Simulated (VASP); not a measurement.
# SrCd (Pm-3m) in VASP: single point with r2SCAN

Aim: the single point of SrCd with r2SCAN.

Program: VASP 6.6.1. These are calculated values, not measurements. Logs are shortened: lines on timing, memory, paths and dates and some standing lists are left out, and cuts for length are marked.

## (1) The cell of the first run

Symmetry: Pm-3m, No. 221, cubic system. The conventional cell has a = 4.003 Å, b = 4.003 Å, c = 4.003 Å, α = 90.00°, β = 90.00°, γ = 90.00°. Within 4.6 Å of Sr (site symmetry m-3m) lie 8 Cd at 3.47 Å and 6 Sr at 4.00 Å. Cd (site symmetry m-3m) has 8 Sr at 3.47 Å and 6 Cd at 4.00 Å within 4.6 Å.

## (2) Single point, r2SCAN

POSCAR

```
SrCd
1.0
    4.0030019132      0.0000000000      0.0000000000
    0.0000000000      4.0030019132      0.0000000000
    0.0000000000      0.0000000000      4.0030019132
Sr Cd
1 1
Direct
    0.0000000000      0.0000000000      0.0000000000
    0.5000000000      0.5000000000      0.5000000000
```

INCAR.step1

```
ALGO     = Normal         # electronic algorithm
EDIFF    = 1E-5           # SCF threshold, eV
ENCUT    = 550            # plane-wave cutoff, eV
GGA      = PE             # functional
GGA_COMPAT= F            
ISMEAR   = -1             # smearing method
LASPH    = T              # aspherical terms in the spheres
LCHARG   = F              # write CHGCAR
LREAL    = F              # projectors in reciprocal space
LWAVE    = T              # write WAVECAR
NBANDS   = 18             # bands
NELM     = 120            # most SCF steps
PREC     = Accurate       # precision mode
SIGMA    = 0.005          # smearing width, eV
```

INCAR.step2

```
ALGO     = Normal         # electronic algorithm
EDIFF    = 1E-6           # SCF threshold, eV
ENCUT    = 550            # plane-wave cutoff, eV
GGA_COMPAT= F            
ISIF     = 2              # what is computed and relaxed
ISMEAR   = -1             # smearing method
ISTART   = 1            
LASPH    = T              # aspherical terms in the spheres
LCHARG   = F              # write CHGCAR
LMIXTAU  = T            
LREAL    = F              # projectors in reciprocal space
LWAVE    = F              # write WAVECAR
METAGGA  = R2SCAN         # meta-GGA
NBANDS   = 18             # bands
NELM     = 120            # most SCF steps
PREC     = Accurate       # precision mode
SIGMA    = 0.005          # smearing width, eV
```

KPOINTS

```
k-points
0
Gamma
  8 8 8
```

Potentials or basis: VASP PAW PBE potentials, release 64 (Sr_sv, Cd).

Command:

```console
> cat potpaw_PBE.64/Sr_sv/POTCAR potpaw_PBE.64/Cd/POTCAR > POTCAR
> cp INCAR.step1 INCAR
> mpirun -np 1 vasp_std > vasp.out
> cp INCAR.step2 INCAR
> mpirun -np 1 vasp_std > vasp.out
```

OUTCAR:

```text
EDIFF = 1E-6
   ENCUT = 550
   ISIF = 2
   ISMEAR = -1
   ISTART = 1
   LASPH = T
   LREAL = F
   METAGGA = R2SCAN
   NELM = 120
   PREC = Accurate

 ion  position               nearest neighbor table
   1  0.000  0.000  0.000-   2 3.47   2 3.47   2 3.47   2 3.47   2 3.47   2 3.47   2 3.47   2 3.47

   2  0.500  0.500  0.500-   1 3.47   1 3.47   1 3.47   1 3.47   1 3.47   1 3.47   1 3.47   1 3.47

  LATTYP: Found a simple cubic cell.
 ALAT       =     4.0030019132

  Lattice vectors:

 A1 = (   4.0030019132,   0.0000000000,   0.0000000000)
 A2 = (   0.0000000000,   4.0030019132,   0.0000000000)
 A3 = (   0.0000000000,   0.0000000000,   4.0030019132)

Analysis of symmetry for initial positions (statically):
=====================================================================
 Subroutine PRICEL returns:
 Original cell was already a primitive cell.

 Routine SETGRP: Setting up the symmetry group for a
 simple cubic supercell.

 Subroutine GETGRP returns: Found 48 space group operations
 (whereof 48 operations were pure point group operations)
 out of a pool of 48 trial point group operations.

The static configuration has the point symmetry O_h .

Analysis of symmetry for dynamics (positions and initial velocities):
=====================================================================
 Subroutine PRICEL returns:
 Original cell was already a primitive cell.

 Routine SETGRP: Setting up the symmetry group for a
 simple cubic supercell.

 Subroutine GETGRP returns: Found 48 space group operations
 (whereof 48 operations were pure point group operations)
 out of a pool of 48 trial point group operations.

The dynamic configuration has the point symmetry O_h .

 Subroutine INISYM returns: Found 48 space group operations
 (whereof 48 operations are pure point group operations),
 and found     1 'primitive' translations

----------------------------------------------------------------------------------------

                                     Primitive cell

  volume of cell :      64.1442

  direct lattice vectors                    reciprocal lattice vectors
     4.003001913  0.000000000  0.000000000     0.249812521  0.000000000  0.000000000
     0.000000000  4.003001913  0.000000000     0.000000000  0.249812521  0.000000000
     0.000000000  0.000000000  4.003001913     0.000000000  0.000000000  0.249812521

  length of vectors
     4.003001913  4.003001913  4.003001913     0.249812521  0.249812521  0.249812521

  position of ions in fractional coordinates (direct lattice)
     0.000000000  0.000000000  0.000000000
     0.500000000  0.500000000  0.500000000

  ion indices of the primitive-cell ions
   primitive index   ion index
                 1           1
                 2           2

----------------------------------------------------------------------------------------

 KPOINTS: k-points

Automatic generation of k-mesh.
 Grid dimensions read from file:
 generate k-points for:    8    8    8

 Generating k-lattice:

  Cartesian coordinates                     Fractional coordinates (reciprocal lattice)
     0.031226565  0.000000000  0.000000000     0.125000000  0.000000000  0.000000000
     0.000000000  0.031226565  0.000000000     0.000000000  0.125000000  0.000000000
     0.000000000  0.000000000  0.031226565     0.000000000  0.000000000  0.125000000

  Length of vectors
     0.031226565  0.031226565  0.031226565

  Shift w.r.t. Gamma in fractional coordinates (k-lattice)
     0.000000000  0.000000000  0.000000000

 Subroutine IBZKPT returns following result:
 ===========================================

 Found     35 irreducible k-points:

 Following reciprocal coordinates:
            Coordinates               Weight
  0.000000  0.000000  0.000000      1.000000
  0.125000  0.000000  0.000000      6.000000
  0.250000  0.000000  0.000000      6.000000
  0.375000  0.000000  0.000000      6.000000
  0.500000  0.000000  0.000000      3.000000
  0.125000  0.125000  0.000000     12.000000
[... 16 lines left out ...]
  0.375000  0.375000  0.125000     24.000000
  0.500000  0.375000  0.125000     24.000000
 [... further k-points ...]
   k-points           NKPTS =     35   k-points in BZ     NKDIM =     35   number of bands    NBANDS=     18
   number of dos      NEDOS =    301   number of ions     NIONS =      2
   total plane-waves  NPLWV =  32768
   dimension x,y,z NGX =    32 NGY =   32 NGZ =   32
   dimension x,y,z NGXF=    64 NGYF=   64 NGZF=   64
   ions per type =               1   1
   NGX,Y,Z   is equivalent  to a cutoff of  13.29, 13.29, 13.29 a.u.
   NGXF,Y,Z  is equivalent  to a cutoff of  26.58, 26.58, 26.58 a.u.
 SYSTEM =  unknown system
   PREC   = accura    normal or accurate (medium, high low for compatibility)
   ISTART =      1    job   : 0-new  1-cont  2-samecut
   ICHARG =      0    charge: 1-file 2-atom 10-const
   ISPIN  =      1    spin polarized calculation?
   LNONCOLLINEAR =      F non collinear calculations
   LSORBIT =      F    spin-orbit coupling
   LASPH  =      T    aspherical Exc in radial PAW
   ENCUT  =  550.0 eV  40.42 Ry    6.36 a.u.   7.65  7.65  7.65*2*pi/ulx,y,z
   NELM   =    120;   NELMIN=  2; NELMDL=  0     # of ELM steps
   EDIFF  = 0.1E-05   stopping-criterion for ELM
   LREAL  =      F    real-space projection
   EDIFFG = 0.1E-04   stopping-criterion for IOM
   NSW    =      0    number of steps for IOM
   IBRION =     -1    ionic relax: 0-MD 1-quasi-New 2-CG
   NFREE  =      0    steps in history (QN), initial steepest desc. (CG)
   ISIF   =      2    stress and relaxation
   ISYM   =      2    0-nonsym 1-usesym 2-fastsym
   POTIM  = 0.5000    time-step for ionic-motion
   TEBEG  =    0.0;   TEEND  =   0.0 temperature during run
   PSTRESS=    0.0 pullay stress
   NELECT =      22.0000    total number of electrons
   NUPDOWN=      -1.0000    fix difference up-down
   EMIN   =  10.00;   EMAX   =-10.00  energy-range for DOS
   EFERMI =   0.00;   METHOD = LEGACY
   ISMEAR =    -1;   SIGMA  =   0.01  broadening in eV -4-tet -1-fermi 0-gaus
   EFERMI_NEDOS =   21; number of points for ismear=-14 and -15
   IALGO  =     38    algorithm
   IMIX   =      4    mixing-type and parameters
     AMIX     =   0.40;   BMIX     =  1.00
     AMIX_MAG =   1.60;   BMIX_MAG =  1.00
  volume/ion in A,a.u.               =      32.07       216.43
  Fermi-wavevector in a.u.,A,eV,Ry     =   1.145944  2.165519 17.866992  1.313187
  Thomas-Fermi vector in A             =   2.282630
   LORBIT       =      0    0 simple, 1 ext, 2 COOP (PROOUT), +10 PAW based schemes
   METAGGA = R2SCAN    functional components
   LHFCALC =     F    Hartree Fock is set to
   AEXX    =    0.0000 exact exchange contribution
   IVDW    =     0    specifies the selected vdW correction
   LEPSILON=     F    determine dielectric tensor
   LRPA    =     F    only Hartree local field effects (RPA)
 non-spin polarized calculation
  energy-cutoff  :      550.00
  volume of cell :       64.14
 maximum number of plane-waves:      1924
 NGX is ok and might be reduce to    32
   NGX = 15   NGY = 15   NGZ = 15

 number of electron      22.0000010 magnetization

 Free energy of the ion-electron system (eV)
  ---------------------------------------------------
  ext. energy  EPLUGINS =         0.00000000
  ---------------------------------------------------
  free energy    TOTEN  =       -35.89209744 eV

  energy without entropy =      -35.89185534  energy(sigma->0) =      -35.89197639

 E-fermi :   2.3683     XC(G=0):  -9.7203

 val. band max:        2.2869010668   @ k =   0.3750   0.3750   0.1250
 cond. band min:       2.3767047527   @ k =   0.3750   0.3750   0.0000
 fundamental gap:      0.0898036858
 Fermi energy:         2.3682869262

 k-point     1 :       0.0000    0.0000    0.0000
  band No.  band energies     occupation
      1     -34.9537      2.00000
      2     -16.2765      2.00000
      3     -16.2765      2.00000
      4     -16.2765      2.00000
      5      -6.7581      2.00000
      6      -6.7581      2.00000
[... 10 lines left out ...]
     17       7.9044      0.00000
     18       7.9044      0.00000

 k-point     2 :       0.1250    0.0000    0.0000
  band No.  band energies     occupation
      1     -34.9519      2.00000
      2     -16.3103      2.00000
      3     -16.2740      2.00000
      4     -16.2740      2.00000
      5      -6.7539      2.00000
      6      -6.7306      2.00000
[... 10 lines left out ...]
     17       8.4889      0.00000
     18       8.4889      0.00000

 k-point     3 :       0.2500    0.0000    0.0000
  band No.  band energies     occupation
      1     -34.9477      2.00000
      2     -16.3906      2.00000
      3     -16.2679      2.00000
      4     -16.2679      2.00000
      5      -6.7438      2.00000
      6      -6.6648      2.00000
[... 10 lines left out ...]
     17       9.5462      0.00000
     18       9.5462      0.00000

 k-point     4 :       0.3750    0.0000    0.0000
  band No.  band energies     occupation
      1     -34.9434      2.00000
      2     -16.4691      2.00000
      3     -16.2617      2.00000
      4     -16.2617      2.00000
      5      -6.7337      2.00000
      6      -6.6237      2.00000
[... 375 lines left out ...]
      4     -16.2775      2.00000
      5      -6.6971      2.00000
      6      -6.6583      2.00000
[... 10 lines left out ...]
     17       8.9536      0.00000
     18      10.0586      0.00000

 k-point    23 :       0.3750    0.3750    0.1250
  band No.  band energies     occupation
      1     -34.9319      2.00000
      2     -16.4356      2.00000
      3     -16.4301      2.00000
      4     -16.2726      2.00000
      5      -6.7168      2.00000
      6      -6.6552      2.00000
[... 10 lines left out ...]
     17       8.8103      0.00000
     18       9.5684      0.00000

 k-point    24 :       0.5000    0.3750    0.1250
  band No.  band energies     occupation
      1     -34.9302      2.00000
      2     -16.4620      2.00000
      3     -16.4275      2.00000
      4     -16.2692      2.00000
      5      -6.7303      2.00000
      6      -6.6603      2.00000
[... 10 lines left out ...]
     17       8.9562      0.00000
     18       9.7100      0.00000

 [... further k-points ...]

------------------------ aborting loop because EDIFF is reached ----------------------------------------

  FORCE on cell =-STRESS in cart. coord.  units (eV):
  Direction    XX          YY          ZZ          XY          YZ          ZX
  --------------------------------------------------------------------------------------
  -------------------------------------------------------------------------------------
  Total        0.2797479      0.2797479      0.2797479      0.0000000     -0.0000000      0.0000000
  in kB        6.9874721      6.9874721      6.9874721      0.0000000     -0.0000000      0.0000000
  external PRESSURE =       6.9874721 kB  Pullay stress =       0.0000000 kB

 VOLUME and BASIS-vectors are now :
 -----------------------------------------------------------------------------
  energy-cutoff  :      550.00
  volume of cell :       64.14
      direct lattice vectors                 reciprocal lattice vectors
     4.003001913  0.000000000  0.000000000     0.249812521  0.000000000  0.000000000
     0.000000000  4.003001913  0.000000000     0.000000000  0.249812521  0.000000000
     0.000000000  0.000000000  4.003001913     0.000000000  0.000000000  0.249812521

 POSITION                                       TOTAL-FORCE (eV/Angst)
 -----------------------------------------------------------------------------------
      0.00000      0.00000      0.00000         0.000000      0.000000      0.000000
      2.00150      2.00150      2.00150         0.000000      0.000000      0.000000
 -----------------------------------------------------------------------------------
    total drift:                                0.000000      0.000000     -0.000000

  FREE ENERGIE OF THE ION-ELECTRON SYSTEM (eV)
  ---------------------------------------------------
  free  energy   TOTEN  =       -35.8920974412 eV

  energy  without entropy=      -35.8918553352  energy(sigma->0) =      -35.89197639
```

It took 94 s on 1 thread of Intel Xeon (Emerald Rapids), shared host; peak memory 0.22 GiB.

What came out:

```yaml
Free_energy: -35.8921 eV
Pressure: 0.7 GPa
Band_gap_on_the_k_mesh: zero (bands 11 and 12 overlap by 2.47 eV)
```

Caveat: the PAW data sets were made with another functional, which shifts forces and pressure a little.

The gap in the log of VASP goes by the Fermi energy; the results here count the filled bands.